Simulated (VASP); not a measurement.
Calculation: PBE GGA with D3 dispersion (zero damping), VASP's PBE PAW potentials (set 64) (plane waves; VASP).

VASP input:

**KPOINTS**
```
k-points along high-symmetry lines
10
Line-mode
Reciprocal
  0.000000   0.000000   0.000000 ! GAMMA
  0.500000   0.000000   0.000000 ! M

  0.500000   0.000000   0.000000 ! M
  0.333333   0.333333   0.000000 ! K

  0.333333   0.333333   0.000000 ! K
  0.000000   0.000000   0.000000 ! GAMMA

  0.000000   0.000000   0.000000 ! GAMMA
  0.000000   0.000000   0.500000 ! A

  0.000000   0.000000   0.500000 ! A
  0.500000   0.000000   0.500000 ! L

  0.500000   0.000000   0.500000 ! L
  0.333333   0.333333   0.500000 ! H

  0.333333   0.333333   0.500000 ! H
  0.000000   0.000000   0.500000 ! A

  0.500000   0.000000   0.500000 ! L
  0.500000   0.000000   0.000000 ! M

  0.333333   0.333333   0.500000 ! H
  0.333333   0.333333   0.000000 ! K
```

POSCAR:
```
HfS2
3.6194130
  0.4999999856  -0.8660253198   0.0000000000
  0.4999999856   0.8660253198   0.0000000000
  0.0000000000   0.0000000000   1.6186073055
Hf S
1 2
Cartesian
  0.0000000000   0.0000000000   1.6186073055
  0.4999999856   0.2886756839   0.4004958008
  0.4999999856  -0.2886756839   1.2181115048
```

### INCAR
```
ALGO  =  Normal
EDIFF  =  1E-7
ENCUT  =  520
GGA  =  PE
ICHARG  =  11
ISMEAR  =  0
IVDW  =  11
LASPH  =  .TRUE.
LCHARG  =  .FALSE.
LMAXMIX  =  6
LORBIT  =  11
LREAL  =  .FALSE.
LWAVE  =  .FALSE.
NELM  =  100
PREC  =  Accurate
SIGMA  =  0.05
SYSTEM  =  HfS2
```

POTCAR, in this order: Hf_pv S (PBE.64 set). Program: vasp_std. Read from the step before: CHGCAR.

What VASP printed:

**OUTCAR**
```
 ion  position               nearest neighbor table
   1  0.000  0.000  0.000-   2 2.54   3 2.54   3 2.54   2 2.54   3 2.54   2 2.54
   2  0.333  0.667  0.247-   1 2.54   1 2.54   1 2.54
   3  0.667  0.333  0.753-   1 2.54   1 2.54   1 2.54
  LATTYP: Found a hexagonal cell.
 ALAT       =     3.6194127106
 C/A-ratio  =     1.6186074349
 Subroutine PRICEL returns:
 Original cell was already a primitive cell.
 Subroutine GETGRP returns: Found 12 space group operations
The static configuration has the point symmetry D_3d.
The dynamic configuration has the point symmetry D_3d.
 Subroutine INISYM returns: Found 12 space group operations
   k-points           NKPTS =     90   k-points in BZ     NKDIM =     90   number of bands    NBANDS=     15
   number of dos      NEDOS =    301   number of ions     NIONS =      3
   total plane-waves  NPLWV =  37632
   dimension x,y,z NGX =    28 NGY =   28 NGZ =   48
   dimension x,y,z NGXF=    56 NGYF=   56 NGZF=   96
   ions per type =               1   2
   PREC   = accura    normal or accurate (medium, high low for compatibility)
   ISTART =      0    job   : 0-new  1-cont  2-samecut
   ICHARG =     11    charge: 1-file 2-atom 10-const
   ISPIN  =      1    spin polarized calculation?
   LNONCOLLINEAR =      F non collinear calculations
   LSORBIT =      F    spin-orbit coupling
...
```

OSZICAR:
```
       N       E                     dE             d eps       ncg     rms          rms(c)
DAV:   1     0.905714890127E+02    0.90571E+02   -0.11232E+04  2740   0.130E+03
DAV:   2    -0.169596617956E+02   -0.10753E+03   -0.10559E+03  3631   0.258E+02
DAV:   3    -0.221957847624E+02   -0.52361E+01   -0.51746E+01  3666   0.494E+01
DAV:   4    -0.222706129522E+02   -0.74828E-01   -0.74804E-01  3558   0.679E+00
DAV:   5    -0.222723677488E+02   -0.17548E-02   -0.17545E-02  3771   0.935E-01
DAV:   6    -0.222724323685E+02   -0.64620E-04   -0.64614E-04  3749   0.170E-01
DAV:   7    -0.222724344002E+02   -0.20317E-05   -0.20315E-05  3824   0.264E-02
DAV:   8    -0.222724345034E+02   -0.10326E-06   -0.10328E-06  3453   0.532E-03
DAV:   9    -0.222724345075E+02   -0.40673E-08   -0.40861E-08  3221   0.101E-03
   1 F= -.22918739E+02 E0= -.22918739E+02  d E =-.184506E-12
```

**OUTCAR**
```
 val. band max:        3.4098260143   @ k =   0.0370   0.0370   0.0000

 cond. band min:       4.4013290646   @ k =   0.5000   0.0000   0.5000



 k-point     1 :       0.0000    0.0000    0.0000
  band No.  band energies     occupation
      1     -27.3805      2.00000
      2     -27.2659      2.00000
      3     -27.2659      2.00000
      4      -9.7597      2.00000
      5      -8.0241      2.00000
      6      -1.4516      2.00000
      7       0.6090      2.00000
      8       0.6090      2.00000
      9       3.2941      2.00000
     10       3.2941      2.00000
     11       3.3994      2.00000
     12       5.3521      0.00000
     13       5.3521      0.00000
     14       5.9336      0.00000
     15       8.7376      0.00000

 k-point     2 :       0.0556    0.0000    0.0000
  band No.  band energies     occupation
      1     -27.3793      2.00000
      2     -27.2720      2.00000
      3     -27.2673      2.00000
      4      -9.7231      2.00000
      5      -8.0301      2.00000
      6      -1.4060      2.00000
      7       0.5619      2.00000
      8       0.6285      2.00000
      9       3.0363      2.00000
     10       3.1942      2.00000
     11       3.4084      2.00000
     12       5.3807      0.00000
     13       5.4697      0.00000
     14       5.9868      0.00000
     15       8.5261      0.00000

 k-point     3 :       0.1111    0.0000    0.0000
  band No.  band energies     occupation
      1     -27.3760      2.00000
      2     -27.2895      2.00000
      3     -27.2712      2.00000
      4      -9.6158      2.00000
      5      -8.0472      2.00000
      6      -1.2721      2.00000
      7       0.4442      2.00000
      8       0.6831      2.00000
      9       2.4312      2.00000
     10       2.9575      2.00000
     11       3.3961      2.00000
     12       5.3477      0.00000
     13       5.7545      0.00000
     14       6.1570      0.00000
     15       8.3724      0.00000

...
```

The density is held fixed in this step, so its total energy and stress have no physical meaning. Unless said otherwise, spin-orbit coupling is left out, though it shifts the bands of the heavy elements here.

The compound is HfS2 in the 1T layered structure. It was relaxed first.
